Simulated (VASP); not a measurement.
# LuTlTeS with LDA: from relaxation to properties, part 2 of 6

Aim: relax LuTlTeS, then compute properties on the relaxed cell. The cell is invented: it takes the structure of a Materials Project entry for LuTlS2 (space group 166 there), with some of its atoms replaced by other elements, volume scaled by an estimate. It may not be a known or stable phase.

VASP 6.6.1, plane waves and PAW; the level of theory is named at each step.

So far: Starting point; First try.

## Step 3: Rough relaxation of the start cell

Level of this step: LDA, 4f electrons in the core; plane waves and PAW (Tl_d, Lu_3, Te, S); invented cell (VASP).

The start is only an estimate, so a cheap relaxation brings it near a minimum before any careful run.

INCAR

```
SYSTEM = LuTlTeS
PREC = Normal
ENCUT = 400
EDIFF = 1E-05
NELM = 60
ISMEAR = -1
SIGMA = 0.05
LREAL = .FALSE.
ALGO = Fast
GGA = CA
NBANDS = 23
LORBIT = 11
LWAVE = .FALSE.
LCHARG = .FALSE.
KPAR = 2
IBRION = 2
NSW = 40
ISIF = 3
EDIFFG = -0.04
```

POSCAR

```
LuTlTeS
1.0
    2.0274340000      1.1705400000      7.7598020000
   -2.0274340000      1.1705400000      7.7598020000
    0.0000000000     -2.3410790000      7.7598020000
Tl Lu Te S
1 1 1 1
Direct
    0.5000000000      0.5000000000      0.5000000000
    0.0000000000      0.0000000000      0.0000000000
    0.7311341600      0.7311341600      0.7311341600
    0.2688658400      0.2688658400      0.2688658400
```

KPOINTS

```
Automatic mesh
0
Gamma
5 5 5
0 0 0
```

The projector-augmented-wave data sets are Tl_d, Lu_3, Te and S (PBE family, release 64).

Launch:

```console
> mpirun -np 2 vasp_std
```

Output:

```text
[banner, memory and clock lines left out]
running    2 mpi-ranks, on    1 nodes
 distrk:  each k-point on    1 cores,    2 groups
 distr:  one band on    1 cores,    1 groups

 POSCAR found type information on POSCAR TlLuTeS
 POSCAR found :  4 types and       4 ions
 [... a notice as in an earlier step ...]

 LDA part: xc-table for (Slater(with rela. corr.)+CA(PZ))
 , standard interpolation
 POSCAR, INCAR and KPOINTS ok, starting setup
 FFT: planning ... GRIDC
 FFT: planning ... GRID_SOFT
 FFT: planning ... GRID
 WAVECAR not read
 entering main loop
       N       E                     dE             d eps       ncg     rms          rms(c)
DAV:   1     0.160284052128E+03    0.16028E+03   -0.13901E+04  1334   0.121E+03
DAV:   2    -0.120139774872E+02   -0.17230E+03   -0.16432E+03  1501   0.427E+02
DAV:   3    -0.215647772310E+02   -0.95508E+01   -0.94463E+01  1410   0.742E+01
DAV:   4    -0.217296741222E+02   -0.16490E+00   -0.16466E+00  1191   0.795E+00
DAV:   5    -0.217373322272E+02   -0.76581E-02   -0.76522E-02  1286   0.162E+00    0.263E+01
RMM:   6    -0.209029135322E+02    0.83442E+00   -0.15335E+00  1196   0.786E+00    0.158E+01
RMM:   7    -0.209002184277E+02    0.26951E-02   -0.14191E+00  1206   0.672E+00    0.204E+00
RMM:   8    -0.208422804249E+02    0.57938E-01   -0.31709E-01  1196   0.373E+00    0.494E-01
RMM:   9    -0.208373733077E+02    0.49071E-02   -0.16550E-02  1202   0.883E-01    0.238E-01
RMM:  10    -0.208376141367E+02   -0.24083E-03   -0.43295E-03  1199   0.391E-01    0.115E-01
RMM:  11    -0.208375444054E+02    0.69731E-04   -0.14501E-03  1108   0.305E-01    0.612E-02
RMM:  12    -0.208374979669E+02    0.46438E-04   -0.20993E-04   893   0.170E-01    0.184E-02
RMM:  13    -0.208375042739E+02   -0.63069E-05   -0.64330E-05   878   0.163E-01
   1 F= -.20837504E+02 E0= -.20837502E+02  d E =-.208375E+02
 curvature:   0.00 expect dE= 0.000E+00 dE for cont linesearch  0.000E+00
 trial: gam= 0.00000 g(F)=  0.711E+00 g(S)=  0.344E-01 ort = 0.000E+00 (trialstep = 0.100E+01)
 search vector abs. value=  0.746E+00
 bond charge predicted
       N       E                     dE             d eps       ncg     rms          rms(c)
DAV:   1    -0.209766420784E+02   -0.13914E+00   -0.60396E+01  1183   0.165E+02    0.579E+00
RMM:   2    -0.212040513523E+02   -0.22741E+00   -0.47137E+00  1221   0.159E+01    0.246E+00
RMM:   3    -0.212548105633E+02   -0.50759E-01   -0.93280E-01  1197   0.726E+00    0.993E-01
RMM:   4    -0.212559733794E+02   -0.11628E-02   -0.84581E-02  1111   0.440E+00    0.393E-01
RMM:   5    -0.212591490578E+02   -0.31757E-02   -0.52027E-02  1190   0.205E+00    0.232E-01
RMM:   6    -0.212605657107E+02   -0.14167E-02   -0.14852E-02  1236   0.853E-01    0.114E-01
RMM:   7    -0.212606930445E+02   -0.12733E-03   -0.20324E-03  1042   0.490E-01    0.220E-02
RMM:   8    -0.212607963173E+02   -0.10327E-03   -0.10858E-03  1149   0.288E-01    0.179E-02
RMM:   9    -0.212608201840E+02   -0.23867E-04   -0.24153E-04   967   0.161E-01    0.198E-02
RMM:  10    -0.212608267836E+02   -0.65996E-05   -0.71558E-05   837   0.116E-01
   2 F= -.21260827E+02 E0= -.21260825E+02  d E =-.423323E+00
[...]
3 F= -.21276459E+02 E0= -.21276457E+02  d E =-.438954E+00
[...]
4 F= -.21335422E+02 E0= -.21335413E+02  d E =-.589632E-01
[...]
5 F= -.21341594E+02 E0= -.21341589E+02  d E =-.651358E-01
[...]
6 F= -.21341568E+02 E0= -.21341563E+02  d E =-.651090E-01
[...]
7 F= -.21343812E+02 E0= -.21343807E+02  d E =-.224452E-02
[...]
8 F= -.21346782E+02 E0= -.21346775E+02  d E =-.521450E-02
 curvature:  -2.64 expect dE=-0.121E-02 dE for cont linesearch -0.326E-06
 trial: gam= 0.20620 g(F)=  0.454E-03 g(S)=  0.447E-05 ort =-0.174E-04 (trialstep = 0.159E+01)
 search vector abs. value=  0.556E-03
 bond charge predicted
       N       E                     dE             d eps       ncg     rms          rms(c)
DAV:   1    -0.213460923127E+02    0.68111E-03   -0.36716E-01  1133   0.548E+00    0.143E-01
RMM:   2    -0.213470856786E+02   -0.99337E-03   -0.13674E-02  1189   0.997E-01    0.487E-02
RMM:   3    -0.213474241218E+02   -0.33844E-03   -0.36894E-03  1177   0.458E-01    0.370E-02
RMM:   4    -0.213474510768E+02   -0.26955E-04   -0.38185E-04   972   0.216E-01    0.242E-02
RMM:   5    -0.213474529768E+02   -0.19000E-05   -0.76377E-05   853   0.156E-01
   9 F= -.21347453E+02 E0= -.21347446E+02  d E =-.670777E-03
 trial-energy change:   -0.000671  1 .order   -0.000513   -0.000726   -0.000300
 step:   1.9024(harm=  2.7174)  dis= 0.00809  next Energy=   -21.347483 (dE=-0.701E-03)
 reached required accuracy - stopping structural energy minimisation
```

Run time: 90 s. Hardware: 2 MPI ranks of AMD EPYC 9R45, shared host; peak memory 0.43 GiB.

Parts of OUTCAR (step 3):

```text
The static configuration has the point symmetry C_3v.

 Found     19 irreducible k-points:

   k-points           NKPTS =     19   k-points in BZ     NKDIM =     19   number of bands    NBANDS=     23

   dimension x,y,z NGX =    40 NGY =   40 NGZ =   40
   dimension x,y,z NGXF=    80 NGYF=   80 NGZF=   80

   ENCUT  =  400.0 eV  29.40 Ry    5.42 a.u.  13.22 13.22 13.22*2*pi/ulx,y,z

   NELECT =      34.0000    total number of electrons

 E-fermi :   5.4363

 k-point     1 :       0.0000    0.0000    0.0000
  band No.  band energies     occupation
    ...
     13       1.9496      2.00000
     14       2.3652      2.00000
     15       2.9839      2.00000
     16       4.6834      2.00000
     17       4.6834      2.00000
     18       7.1672      0.00000
     19       7.1672      0.00000
     20       7.5054      0.00000
     21       8.3392      0.00000
     22       9.8944      0.00000
    ...

 k-point     2 :       0.2000   -0.0000   -0.0000
  band No.  band energies     occupation
    ...
     13       1.8534      2.00000
     14       1.9958      2.00000
     15       3.4151      2.00000
     16       3.8156      2.00000
     17       4.1398      2.00000
     18       6.6836      0.00000
     19       7.2748      0.00000
     20       7.8568      0.00000
     21       8.3393      0.00000
     22       8.9437      0.00000
    ...

  Total       -0.0225295     -0.0225295     -0.0326830      0.0000000     -0.0000000      0.0000000
  in kB       -0.3341542     -0.3341542     -0.4847496      0.0000000     -0.0000000      0.0000000
  external PRESSURE =      -0.3843527 kB  Pullay stress =       0.0000000 kB

  energy-cutoff  :      400.00
  volume of cell :      108.02
      direct lattice vectors                 reciprocal lattice vectors
     2.021849407  1.167315726  7.628271046     0.247298339  0.142777750  0.043697095
    -2.021849407  1.167315726  7.628271046    -0.247298339  0.142777750  0.043697095
     0.000000000 -2.334630472  7.628271049     0.000000000 -0.285555501  0.043697114

 POSITION                                       TOTAL-FORCE (eV/Angst)
 -----------------------------------------------------------------------------------
      0.00000      0.00000     11.49573         0.000000      0.000000      0.036002
      0.00000      0.00000     22.66967         0.000000      0.000000      0.002024
      0.00000      0.00000     16.89408        -0.000000     -0.000000     -0.031378
      0.00000      0.00000      6.15255        -0.000000     -0.000000     -0.006648
 -----------------------------------------------------------------------------------
    total drift:                                0.000000     -0.000000     -0.023096

  FREE ENERGIE OF THE ION-ELECTRON SYSTEM (eV)
  ---------------------------------------------------
  free  energy   TOTEN  =       -21.3474529768 eV

  energy  without entropy=      -21.3474385221  energy(sigma->0) =      -21.34744575

 total charge
# of ion       s       p       d       tot
------------------------------------------
    1        1.276   0.234   9.661  11.171
    2        0.365   6.605   1.027   7.998
    3        1.361   2.124   0.022   3.507
    4        1.323   2.402   0.000   3.725
--------------------------------------------------
tot          4.325  11.365  10.710  26.400

[... 4 parts as in an earlier step ...]

[... 6 further parts left out ...]
```

CONTCAR:

```
LuTlTeS
   1.00000000000000
     2.0218494066861328    1.1673157257763114    7.6282710462648122
    -2.0218494066861328    1.1673157257763114    7.6282710462648122
     0.0000000000000000   -2.3346304717560180    7.6282710489342778
  Tl              Lu              Te              S
     1     1     1     1
Direct
     0.5023301340669031    0.5023301340669031    0.5023301340705855
     0.9905989464128770    0.9905989464128770    0.9905989463913818
     0.7382223805079926    0.7382223805079926    0.7382223805215499
     0.2688485390122274    0.2688485390122274    0.2688485390164829
```

The data set Lu_3 holds the 4f electrons frozen in the core, so no f bands or f moments appear. The gap is read on the k-mesh alone, so it is an upper bound where the band edges lie off the mesh. This relaxation is a rough one on cheap settings, only to bring the start near its minimum. The PAW data sets were made with PBE, a small mismatch for LDA. The run keeps the 6 symmetry operations of its start, so it cannot find a distortion of lower symmetry.

Relaxation path:

| step | energy less that of the first step (eV) | largest force (eV/Å) | pressure (GPa) | volume (Å³) |
| --- | --- | --- | --- | --- |
| 1 | 0.0000 | 3.1301 | 1.31 | 110.49 |
| 2 | -0.4233 | 0.8275 | -2.22 | 114.14 |
| 3 | -0.4390 | 0.3569 | -2.79 | 115.02 |
| 4 | -0.4979 | 0.3330 | 0.87 | 107.25 |
| 5 | -0.5041 | 0.2014 | -0.02 | 108.98 |
| 6 | -0.5041 | 0.1869 | -0.06 | 109.10 |
| 7 | -0.5063 | 0.1474 | -0.17 | 108.86 |
| 8 | -0.5093 | 0.0800 | -0.01 | 108.14 |
| 9 | -0.5099 | 0.0360 | -0.04 | 108.02 |

| conventional cell, symmetrised | before | after | change |
| --- | --- | --- | --- |
| a (Å) | 4.055 | 4.044 | -0.3 % |
| b (Å) | 4.055 | 4.044 | -0.3 % |
| c (Å) | 23.279 | 22.885 | -1.7 % |
| volume (Å³/atom) | 27.62 | 27.01 | -2.2 % |

The atoms that moved most (Å, as changes of fractional coordinates times the final cell):

| atom | dx | dy | dz | length |
| --- | --- | --- | --- | --- |
| Lu2 | 0.000 | 0.000 | -0.215 | 0.215 |
| Te3 | 0.000 | 0.000 | 0.162 | 0.162 |
| Tl1 | 0.000 | 0.000 | 0.053 | 0.053 |

Final coordinates:

```
Tl Lu Te S
1.0
     2.02185    1.16732    7.62827
    -2.02185    1.16732    7.62827
     0.00000   -2.33463    7.62827
Tl Lu Te S
1 1 1 1
Direct
  0.50233 0.50233 0.50233
  0.99060 0.99060 0.99060
  0.73822 0.73822 0.73822
  0.26885 0.26885 0.26885
```

Numbers from this step:

| Item | Value |
| --- | --- |
| electrons | 34 |
| bands | 23 |
| irreducible k-points | 19 |
| symmetry operations | 6 |
| free energy (TOTEN) | -21.35 eV |
| Fermi energy | 5.436 eV |
| pressure | -0.03844 GPa |
| metallic | no |
| valence top at k | 0.4, 0.4, 0.4 |
| conduction bottom at k | 0.4, 0.4, 0 |
| least direct gap at k | 0.4, 0.4, 0.4 |
| SCF cycles over all ionic steps | 68 |
| gap on the k-mesh | 0.8356 eV |
| least direct gap on the k-mesh | 2.084 eV |

It ends with a largest force of 0.036 eV/Å and a pressure of -0.04 GPa.

[end of part 2 of 6]

[Lines on the potential files, build, host, timing and source positions are cut from VASP's logs without a mark.]

[Logs are printed without paths, hosts, clocks, repeated set-up lines and the standing remarks that a program may print on its own settings, such as how far it seeks lower states.]

[Hosts, paths, dates, database ids (printed as entryN), source tags and the programs' standing remarks are cut or masked in the printed files.]

[A measured line is paired with the nearest computed mode of its activity, which favours agreement.]

[In band tables of VASP the shares of atoms and orbitals are scaled to a sum of 1 inside the atoms' spheres.]
